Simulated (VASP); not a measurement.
Calculation: PBE GGA, VASP's PBE PAW potentials (set 64) (plane waves; VASP).

Input for VASP

POSCAR:
```
W
4.0990540
  0.0000000000   0.7071068105   0.7071068105
  0.7071068105   0.0000000000   0.7071068105
  0.7071068105   0.7071068105   0.0000000000
W
2
Cart
  1.0606602157   1.0606602157   1.0606602157
  0.7071068105   0.7071068105   0.7071068105
```

**INCAR**
```
SYSTEM = W
PREC = Accurate
ENCUT = 400
EDIFF = 1E-6
NELM = 100
ALGO = Normal
LREAL = .FALSE.
LASPH = .TRUE.
ISMEAR = 1
SIGMA = 0.1
GGA = PE
LMAXMIX = 6
LWAVE = .FALSE.
LCHARG = .FALSE.
ISIF = 2
```

**KPOINTS**
```
Automatic mesh
0
Gamma
7 7 7
0 0 0
```

POTCAR, in this order: W_sv (PBE.64 set). Program: vasp_std.

The resulting files:

OUTCAR:
```
 ion  position               nearest neighbor table
   1  0.750  0.750  0.750-   2 2.51   2 2.51   2 2.51   2 2.51
   2  0.500  0.500  0.500-   1 2.51   1 2.51   1 2.51   1 2.51
  LATTYP: Found a face centered cubic cell.
 ALAT       =     5.7969380000
 Subroutine PRICEL returns:
 Original cell was already a primitive cell.
 Subroutine GETGRP returns: Found 48 space group operations
The static configuration has the point symmetry T_d .
 The point group associated with its full space group is O_h .
The dynamic configuration has the point symmetry T_d .
 Subroutine INISYM returns: Found 48 space group operations
 Subroutine IBZKPT returns following result:
 Found     20 irreducible k-points:

 Following reciprocal coordinates:
            Coordinates               Weight
  0.000000  0.000000  0.000000      1.000000
  0.142857  0.000000  0.000000      8.000000
  0.285714  0.000000  0.000000      8.000000
  0.428571  0.000000  0.000000      8.000000
  0.142857  0.142857  0.000000      6.000000
  0.285714  0.142857  0.000000     24.000000
  0.428571  0.142857  0.000000     24.000000
 -0.428571  0.142857  0.000000     24.000000
 -0.285714  0.142857  0.000000     24.000000
 -0.142857  0.142857  0.000000     12.000000
  0.285714  0.285714  0.000000      6.000000
  0.428571  0.285714  0.000000     24.000000
 -0.428571  0.285714  0.000000     24.000000
 -0.285714  0.285714  0.000000     12.000000
  0.428571  0.428571  0.000000      6.000000
 -0.428571  0.428571  0.000000     12.000000
  0.428571  0.285714  0.142857     24.000000
 -0.428571  0.285714  0.142857     48.000000
 -0.428571  0.428571  0.142857     24.000000
 -0.285714  0.428571  0.142857     24.000000
   k-points           NKPTS =     20   k-points in BZ     NKDIM =     20   number of bands    NBANDS=     18
   number of dos      NEDOS =    301   number of ions     NIONS =      2
   total plane-waves  NPLWV =  21952
   dimension x,y,z NGX =    28 NGY =   28 NGZ =   28
   dimension x,y,z NGXF=    56 NGYF=   56 NGZF=   56
   ions per type =               2
   PREC   = accura    normal or accurate (medium, high low for compatibility)
   ISTART =      0    job   : 0-new  1-cont  2-samecut
   ICHARG =      2    charge: 1-file 2-atom 10-const
   ISPIN  =      1    spin polarized calculation?
   LNONCOLLINEAR =      F non collinear calculations
   LSORBIT =      F    spin-orbit coupling
   INIWAV =      1    electr: 0-lowe 1-rand  2-diag
   ENCUT  =  400.0 eV  29.40 Ry    5.42 a.u.   6.68  6.68  6.68*2*pi/ulx,y,z
   NELM   =    100;   NELMIN=  2; NELMDL= -5     # of ELM steps
   EDIFF  = 0.1E-05   stopping-criterion for ELM
   LREAL  =      F    real-space projection
   NLSPLINE    = F    spline interpolate recip. space projectors
   LMAXMIX     =    6 max onsite mixed and CHGCAR
   VOSKOWN=      0    Vosko Wilk Nusair interpolation
   EDIFFG = 0.1E-04   stopping-criterion for IOM
   NSW    =      0    number of steps for IOM
   NBLOCK =      1;   KBLOCK =      1    inner block; outer block
   IBRION =     -1    ionic relax: 0-MD 1-quasi-New 2-CG
   NFREE  =      0    steps in history (QN), initial steepest desc. (CG)
   ISIF   =      2    stress and relaxation
   ISYM   =      2    0-nonsym 1-usesym 2-fastsym
   TEIN   =    0.0    initial temperature
   TEBEG  =    0.0;   TEEND  =   0.0 temperature during run
   SMASS  =  -3.00    Nose mass-parameter (am)
   PSTRESS=    0.0 pullay stress
   NELECT =      28.0000    total number of electrons
   EFERMI =   0.00;   METHOD = LEGACY
   ISMEAR =     1;   SIGMA  =   0.10  broadening in eV -4-tet -1-fermi 0-gaus
   IALGO  =     38    algorithm
   LDIAG  =      T    sub-space diagonalisation (order eigenvalues)
   IMIX   =      4    mixing-type and parameters
     AMIX     =   0.40;   BMIX     =  1.00
...
```

File OSZICAR:
```
       N       E                     dE             d eps       ncg     rms          rms(c)
DAV:   1     0.268227650507E+03    0.26823E+03   -0.16146E+04   744   0.143E+03
DAV:   2    -0.115414696638E+02   -0.27977E+03   -0.27515E+03   834   0.443E+02
DAV:   3    -0.207707695483E+02   -0.92293E+01   -0.88957E+01   898   0.789E+01
DAV:   4    -0.209266745103E+02   -0.15590E+00   -0.15540E+00   846   0.102E+01
DAV:   5    -0.209291761463E+02   -0.25016E-02   -0.25011E-02   834   0.143E+00    0.203E+01
DAV:   6    -0.206632250487E+02    0.26595E+00   -0.50295E-01   896   0.670E+00    0.955E+00
DAV:   7    -0.205915683682E+02    0.71657E-01   -0.19412E-01   858   0.461E+00    0.892E-01
DAV:   8    -0.205871912410E+02    0.43771E-02   -0.22695E-02   776   0.121E+00    0.971E-02
DAV:   9    -0.205872820263E+02   -0.90785E-04   -0.51848E-04   826   0.208E-01    0.982E-02
DAV:  10    -0.205873040650E+02   -0.22039E-04   -0.35855E-05   834   0.645E-02    0.619E-03
DAV:  11    -0.205873038606E+02    0.20441E-06   -0.11753E-06   492   0.111E-02
   1 F= -.20587304E+02 E0= -.20586050E+02  d E =-.376280E-02
```

**OUTCAR**
```
------------------------ aborting loop because EDIFF is reached ----------------------------------------
  FORCE on cell =-STRESS in cart. coord.  units (eV):
  Direction    XX          YY          ZZ          XY          YZ          ZX
  --------------------------------------------------------------------------------------
  Total        0.6962786      0.6962786      0.6962786     -0.0000000      0.0000000      0.0000000
  in kB       22.9064416     22.9064416     22.9064416     -0.0000000      0.0000000      0.0000000
  external PRESSURE =      22.9064416 kB  Pullay stress =       0.0000000 kB
  volume of cell :       48.70
      direct lattice vectors                 reciprocal lattice vectors
     0.000000000  2.898469000  2.898469000    -0.172504864  0.172504864  0.172504864
     2.898469000  0.000000000  2.898469000     0.172504864 -0.172504864  0.172504864
     2.898469000  2.898469000  0.000000000     0.172504864  0.172504864 -0.172504864
 POSITION                                       TOTAL-FORCE (eV/Angst)
 -----------------------------------------------------------------------------------
      4.34770      4.34770      4.34770         0.000000      0.000000      0.000000
      2.89847      2.89847      2.89847         0.000000     -0.000000      0.000000
 -----------------------------------------------------------------------------------
    total drift:                                0.000000      0.000000      0.000000
  FREE ENERGIE OF THE ION-ELECTRON SYSTEM (eV)
  ---------------------------------------------------
  free  energy   TOTEN  =       -20.5873038606 eV

  energy  without entropy=      -20.5835410578  energy(sigma->0) =      -20.58604959
```
(Selected blocks of OUTCAR.)

File OUTCAR:
```
 val. band max:        5.4024724971   @ k =  -0.4286   0.4286   0.1429

 cond. band min:       5.4536407471   @ k =   0.2857   0.1429   0.0000


 Fermi energy:         5.4119849890

 k-point     1 :       0.0000    0.0000    0.0000
  band No.  band energies     occupation
      1     -67.7431      2.00000
      2     -67.4082      2.00000
      3     -32.3465      2.00000
      4     -32.3465      2.00000
      5     -32.3465      2.00000
      6     -31.3964      2.00000
      7     -31.3964      2.00000
      8     -31.3964      2.00000
      9      -0.8191      2.00000
     10       3.4867      2.00000
     11       3.4867      2.00000
     12       4.2919      2.00000
     13       4.2919      2.00000
     14       4.2919      2.00000
     15       6.9514     -0.00000
     16       6.9514     -0.00000
     17       6.9514     -0.00000
     18      10.7621      0.00000

 k-point     2 :       0.1429    0.0000    0.0000
  band No.  band energies     occupation
      1     -67.7310      2.00000
      2     -67.4207      2.00000
      3     -32.3679      2.00000
      4     -32.3679      2.00000
      5     -32.3433      2.00000
      6     -31.4017      2.00000
      7     -31.3734      2.00000
      8     -31.3734      2.00000
      9      -0.4618      2.00000
     10       3.3379      2.00000
     11       3.3379      2.00000
     12       4.2327      2.00000
     13       4.5880      2.00000
     14       4.5880      2.00000
     15       6.3792     -0.00000
     16       6.9163     -0.00000
     17       6.9163     -0.00000
     18      10.6889      0.00000

 k-point     3 :       0.2857    0.0000    0.0000
  band No.  band energies     occupation
      1     -67.6994      2.00000
      2     -67.4530      2.00000
      3     -32.4126      2.00000
      4     -32.4126      2.00000
      5     -32.3369      2.00000
      6     -31.4124      2.00000
      7     -31.3251      2.00000
      8     -31.3251      2.00000
      9       0.4903      2.00000
...
```

Unless said otherwise, spin-orbit coupling is left out, though it shifts the bands of the heavy elements here.

The structure was generated: W was put into the diamond type (Fd-3m), which need not be its known phase. The cell was not relaxed at this level. The result is a metal, with partly filled bands at the Fermi energy: the "val. band max" and "cond. band min" in OUTCAR are only the levels of this coarse mesh nearest to it, not the edges of a gap. The run is one of a series of settings (KPOINTS 7×7×7 Γ-centred mesh against the base run), some of them coarse on purpose.
